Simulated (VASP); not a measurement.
Output of a VASP run:

### OUTCAR
```
 ion  position               nearest neighbor table
   1  0.250  0.250  0.250-   3 1.95   3 1.95   3 2.06   3 2.06   2 2.31   2 2.31   2 2.31   2 2.31
                             2 2.31   2 2.31
   2  0.750  0.750  0.750-   3 1.95   3 1.95   3 2.06   3 2.06   1 2.31   1 2.31   1 2.31   1 2.31
                             1 2.31   1 2.31
   3  0.978  0.022  0.022-   2 1.95   2 1.95   1 1.95   1 1.95   2 2.06   1 2.06   1 2.06   2 2.06
  LATTYP: Found a face centered cubic cell.
 ALAT       =     4.6236396142
 Subroutine PRICEL returns:
 Original cell was already a primitive cell.
 Subroutine GETGRP returns: Found  8 space group operations
The static configuration has the point symmetry C_4v.
The dynamic configuration has the point symmetry C_4v.
 Subroutine INISYM returns: Found  8 space group operations
 Subroutine IBZKPT returns following result:
 Found    102 irreducible k-points:

 Following reciprocal coordinates:
            Coordinates               Weight
  0.000000  0.000000  0.000000      1.000000
  0.100000  0.000000  0.000000      8.000000
  0.200000  0.000000  0.000000      8.000000
  0.300000  0.000000  0.000000      8.000000
  0.400000  0.000000  0.000000      8.000000
  0.500000  0.000000  0.000000      4.000000
  0.100000  0.100000  0.000000      4.000000
  0.000000  0.100000  0.100000      2.000000
  0.200000  0.100000  0.000000     16.000000
  0.000000  0.200000  0.100000      8.000000
  0.300000  0.100000  0.000000     16.000000
  0.000000  0.300000  0.100000      8.000000
  0.400000  0.100000  0.000000     16.000000
  0.000000  0.400000  0.100000      8.000000
  0.500000  0.100000  0.000000     16.000000
  0.000000  0.500000  0.100000      8.000000
 -0.400000  0.100000  0.000000     16.000000
  0.000000 -0.400000  0.100000      8.000000
 -0.300000  0.100000  0.000000     16.000000
  0.000000 -0.300000  0.100000      8.000000
 -0.200000  0.100000  0.000000     16.000000
  0.000000 -0.200000  0.100000      8.000000
 -0.100000  0.100000  0.000000      8.000000
  0.000000 -0.100000  0.100000      4.000000
  0.200000  0.200000  0.000000      4.000000
  0.000000  0.200000  0.200000      2.000000
  0.300000  0.200000  0.000000     16.000000
  0.000000  0.300000  0.200000      8.000000
  0.400000  0.200000  0.000000     16.000000
  0.000000  0.400000  0.200000      8.000000
  0.500000  0.200000  0.000000     16.000000
  0.000000  0.500000  0.200000      8.000000
 -0.400000  0.200000  0.000000     16.000000
  0.000000 -0.400000  0.200000      8.000000
 -0.300000  0.200000  0.000000     16.000000
  0.000000 -0.300000  0.200000      8.000000
 -0.200000  0.200000  0.000000      8.000000
  0.000000 -0.200000  0.200000      4.000000
  0.300000  0.300000  0.000000      4.000000
  0.000000  0.300000  0.300000      2.000000
   k-points           NKPTS =    102   k-points in BZ     NKDIM =    102   number of bands    NBANDS=     10
   number of dos      NEDOS =    301   number of ions     NIONS =      3
   total plane-waves  NPLWV =  21952
   dimension x,y,z NGX =    28 NGY =   28 NGZ =   28
   dimension x,y,z NGXF=    56 NGYF=   56 NGZF=   56
   ions per type =               2   1
   PREC   = accura    normal or accurate (medium, high low for compatibility)
   ISTART =      0    job   : 0-new  1-cont  2-samecut
   ICHARG =      2    charge: 1-file 2-atom 10-const
   ISPIN  =      1    spin polarized calculation?
   LNONCOLLINEAR =      F non collinear calculations
   LSORBIT =      F    spin-orbit coupling
   INIWAV =      1    electr: 0-lowe 1-rand  2-diag
   ENCUT  =  600.0 eV  44.10 Ry    6.64 a.u.   6.53  6.53  6.53*2*pi/ulx,y,z
   NELM   =    100;   NELMIN=  2; NELMDL= -5     # of ELM steps
   EDIFF  = 0.1E-06   stopping-criterion for ELM
   LREAL  =      F    real-space projection
   NLSPLINE    = F    spline interpolate recip. space projectors
   LMAXMIX     =    2 max onsite mixed and CHGCAR
   VOSKOWN=      0    Vosko Wilk Nusair interpolation
   EDIFFG = 0.1E-05   stopping-criterion for IOM
...
```

File OSZICAR:
```
       N       E                     dE             d eps       ncg     rms          rms(c)
DAV:   1     0.445260973506E+02    0.44526E+02   -0.66806E+03  2040   0.141E+03
DAV:   2    -0.106074102474E+02   -0.55134E+02   -0.53123E+02  2334   0.253E+02
DAV:   3    -0.160436151958E+02   -0.54362E+01   -0.54172E+01  3746   0.647E+01
DAV:   4    -0.161192259294E+02   -0.75611E-01   -0.75541E-01  2598   0.848E+00
DAV:   5    -0.161197670920E+02   -0.54116E-03   -0.54114E-03  3112   0.610E-01    0.752E+00
DAV:   6    -0.143596426766E+02    0.17601E+01   -0.98880E+00  2050   0.200E+01    0.290E+00
DAV:   7    -0.143259009030E+02    0.33742E-01   -0.24104E-01  2358   0.419E+00    0.148E+00
DAV:   8    -0.143251174432E+02    0.78346E-03   -0.60535E-02  2366   0.312E+00    0.359E-01
DAV:   9    -0.143240097043E+02    0.11077E-02   -0.76618E-03  2784   0.816E-01    0.110E-01
DAV:  10    -0.143245098035E+02   -0.50010E-03   -0.10018E-03  2226   0.268E-01    0.477E-02
DAV:  11    -0.143244961334E+02    0.13670E-04   -0.56868E-05  2772   0.969E-02    0.684E-03
DAV:  12    -0.143244980305E+02   -0.18971E-05   -0.51827E-06  2404   0.238E-02    0.207E-03
DAV:  13    -0.143244982244E+02   -0.19387E-06   -0.34603E-07  2952   0.621E-03    0.159E-03
DAV:  14    -0.143244982836E+02   -0.59175E-07   -0.59466E-08  2342   0.246E-03
   1 F= -.14324498E+02 E0= -.14324498E+02  d E =-.254224E-13
```

OUTCAR:
```
------------------------ aborting loop because EDIFF is reached ----------------------------------------
  FORCE on cell =-STRESS in cart. coord.  units (eV):
  Direction    XX          YY          ZZ          XY          YZ          ZX
  --------------------------------------------------------------------------------------
  Total        0.0097993      0.0746069      0.0746069      0.0000000      0.0000000      0.0000000
  in kB        0.6353530      4.8372428      4.8372428      0.0000000      0.0000000      0.0000000
  external PRESSURE =       3.4366129 kB  Pullay stress =       0.0000000 kB
  volume of cell :       24.71
      direct lattice vectors                 reciprocal lattice vectors
     0.000000000  2.311819807  2.311819807    -0.216279832  0.216279832  0.216279832
     2.311819807  0.000000000  2.311819807     0.216279832 -0.216279832  0.216279832
     2.311819807  2.311819807  0.000000000     0.216279832  0.216279832 -0.216279832
 POSITION                                       TOTAL-FORCE (eV/Angst)
 -----------------------------------------------------------------------------------
      1.15591      1.15591      1.15591         0.255252      0.000000      0.000000
      3.46773      3.46773      3.46773         0.255252      0.000000      0.000000
      0.10000      2.31182      2.31182        -0.510505      0.000000      0.000000
 -----------------------------------------------------------------------------------
    total drift:                                0.000217     -0.000001     -0.000001
  FREE ENERGIE OF THE ION-ELECTRON SYSTEM (eV)
  ---------------------------------------------------
  free  energy   TOTEN  =       -14.3244982836 eV

  energy  without entropy=      -14.3244982836  energy(sigma->0) =      -14.32449828
```
(Selected blocks of OUTCAR.)

### POSCAR
```
Li2O
1
    0.0000000000     2.3118198071     2.3118198071
    2.3118198071     0.0000000000     2.3118198071
    2.3118198071     2.3118198071     0.0000000000
Li O
2 1
Direct
  0.2500000000   0.2500000000   0.2500000000
  0.7500000000   0.7500000000   0.7500000000
 -0.0216279832   0.0216279832   1.0216279832
```

Q: Reconstruct the remaining input files.

A: Several could match; the one computed here: the input of the run itself, PBE GGA, plane waves, VASP's PBE PAW potentials (set 64).

INCAR:
```
SYSTEM = Li2O
PREC = Accurate
ENCUT = 600
EDIFF = 1E-7
NELM = 100
ALGO = Normal
LREAL = .FALSE.
LASPH = .TRUE.
ISMEAR = 0
SIGMA = 0.05
GGA = PE
LWAVE = .FALSE.
LCHARG = .FALSE.
ISIF = 2
```

### KPOINTS
```
Automatic mesh
0
Gamma
10 10 10
0 0 0
```

POTCAR, in this order: Li_sv O (PBE.64 set). Program: vasp_std.

The compound is Li2O in the antifluorite structure. This cell was strained or had an atom moved on purpose.
